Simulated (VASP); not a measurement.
Method: PBEsol GGA, VASP's PBE PAW potentials (set 64) (plane waves; VASP).

Input for VASP

File POSCAR:
```
BN
1
    1.2248881530    -2.1215700460     0.0000000000
    1.2248881530     2.1215700460     0.0000000000
    0.0000000000     0.0000000000     4.7401262581
B N
2 2
Direct
  0.3333330000   0.6666670000   0.2500000000
  0.6666670000   0.3333330000   0.7500000000
  0.6666670000   0.3333330000   0.2500000000
  0.3333330000   0.6666670000   0.7500000000
```

INCAR:
```
ALGO  =  Normal
EDIFF  =  1E-6
EDIFFG  =  -0.02
ENCUT  =  620
GGA  =  PS
IBRION  =  2
ISIF  =  3
ISMEAR  =  0
LASPH  =  .True.
LCHARG  =  .False.
LREAL  =  .False.
LWAVE  =  .False.
NELM  =  100
NSW  =  40
PREC  =  Accurate
PSTRESS  =  450
SIGMA  =  0.05
SYSTEM  =  BN
```

### KPOINTS
```
Automatic mesh
0
Gamma
10 10 5
0 0 0
```

POTCAR, in this order: B N (PBE.64 set). Program: vasp_std.

Output of the run:

OSZICAR:
```
       N       E                     dE             d eps       ncg     rms          rms(c)
DAV:   1     0.712077541937E+02    0.71208E+02   -0.98859E+03  1008   0.150E+03
DAV:   2    -0.346249931859E+02   -0.10583E+03   -0.98123E+02  1428   0.333E+02
DAV:   3    -0.388169134259E+02   -0.41919E+01   -0.41560E+01  1284   0.662E+01
DAV:   4    -0.388462432509E+02   -0.29330E-01   -0.29317E-01  1168   0.581E+00
DAV:   5    -0.388465432308E+02   -0.29998E-03   -0.29989E-03  1256   0.543E-01    0.116E+01
DAV:   6    -0.359000376213E+02    0.29465E+01   -0.67351E+00  1212   0.236E+01    0.540E+00
DAV:   7    -0.355989120965E+02    0.30113E+00   -0.55401E-01  1168   0.730E+00    0.311E+00
DAV:   8    -0.355375998563E+02    0.61312E-01   -0.13519E-01  1216   0.328E+00    0.302E-01
DAV:   9    -0.355358101563E+02    0.17897E-02   -0.63553E-03  1172   0.843E-01    0.168E-01
DAV:  10    -0.355358978816E+02   -0.87725E-04   -0.26307E-04  1228   0.174E-01    0.223E-02
DAV:  11    -0.355359020532E+02   -0.41716E-05   -0.37585E-05  1192   0.575E-02    0.151E-02
DAV:  12    -0.355359021646E+02   -0.11143E-06   -0.60116E-06  1212   0.233E-02
   1 F= -.28616387E+02 E0= -.28616387E+02  d E =-.286164E+02
```

File OUTCAR:
```
------------------------ aborting loop because EDIFF is reached ----------------------------------------
  FORCE on cell =-STRESS in cart. coord.  units (eV):
  Direction    XX          YY          ZZ          XY          YZ          ZX
  --------------------------------------------------------------------------------------
  Total        6.9739594      6.9739695      6.9339518      0.0000000      0.0000000     -0.0000000
  in kB      453.5407189    453.5413736    450.9388854      0.0000000      0.0000000     -0.0000000
  external PRESSURE =       2.6736593 kB  Pullay stress =     450.0000000 kB
  volume of cell :       24.64
      direct lattice vectors                 reciprocal lattice vectors
     1.224888153 -2.121570046  0.000000000     0.408200536 -0.235674519  0.000000000
     1.224888153  2.121570046  0.000000000     0.408200536  0.235674519  0.000000000
     0.000000000  0.000000000  4.740126258     0.000000000  0.000000000  0.210964845
  FREE ENERGIE OF THE ION-ELECTRON SYSTEM (eV)
  ---------------------------------------------------
  free  energy   TOTEN  =       -35.5359021646 eV

  energy  without entropy=      -35.5359021646  energy(sigma->0) =      -35.53590216
  enthalpy is  TOTEN    =       -28.6163873097 eV   P V=        6.9195148549

 reached required accuracy - stopping structural energy minimisation
```
(Selected blocks of OUTCAR.)

### OUTCAR
```
 val. band max:        6.6478096034   @ k =   0.2000   0.2000   0.0000

 cond. band min:      10.2840806306   @ k =   0.5000   0.0000   0.4000


 Fermi energy:         6.9216089296

 k-point     1 :       0.0000    0.0000    0.0000
  band No.  band energies     occupation
      1     -13.4696      2.00000
      2     -11.0133      2.00000
      3      -3.1249      2.00000
      4       4.3297      2.00000
      5       4.3298      2.00000
      6       4.9350      2.00000
      7       4.9351      2.00000
      8       5.1242      2.00000
      9      15.4642      0.00000
     10      17.2580      0.00000
     11      17.2582      0.00000
     12      18.4453      0.00000

 k-point     2 :       0.1000    0.0000    0.0000
  band No.  band energies     occupation
      1     -13.2488      2.00000
      2     -10.8324      2.00000
      3      -2.8380      2.00000
      4       3.4574      2.00000
      5       3.9025      2.00000
      6       4.1606      2.00000
      7       4.5660      2.00000
      8       5.3219      2.00000
      9      15.7934      0.00000
     10      16.9974      0.00000
     11      17.8940      0.00000
     12      18.1907      0.00000

 k-point     3 :       0.2000    0.0000    0.0000
  band No.  band energies     occupation
      1     -12.5984      2.00000
      2     -10.3105      2.00000
      3      -1.9890      2.00000
      4       1.3872      2.00000
      5       2.2959      2.00000
      6       2.9657      2.00000
      7       3.7250      2.00000
      8       5.8586      2.00000
      9      15.5602      0.00000
     10      16.3728      0.00000
     11      16.3935      0.00000
     12      18.8791      0.00000

 k-point     4 :       0.3000    0.0000    0.0000
  band No.  band energies     occupation
      1     -11.5648      2.00000
      2      -9.5388      2.00000
      3      -0.9879      2.00000
      4      -0.6285      2.00000
      5       0.0801      2.00000
      6       2.0339      2.00000
...
```

Without a dispersion term in the relaxation, distances and binding between the weakly bound layers, chains or molecules are unreliable, and so is what depends on them.

The compound is BN in the layered hexagonal structure, which the cell's symmetry keeps here. At this pressure it is not the stable phase: the dense, fourfold-coordinated forms (cubic, wurtzite) lie lower in enthalpy. It was relaxed first under an external pressure of 45 GPa.
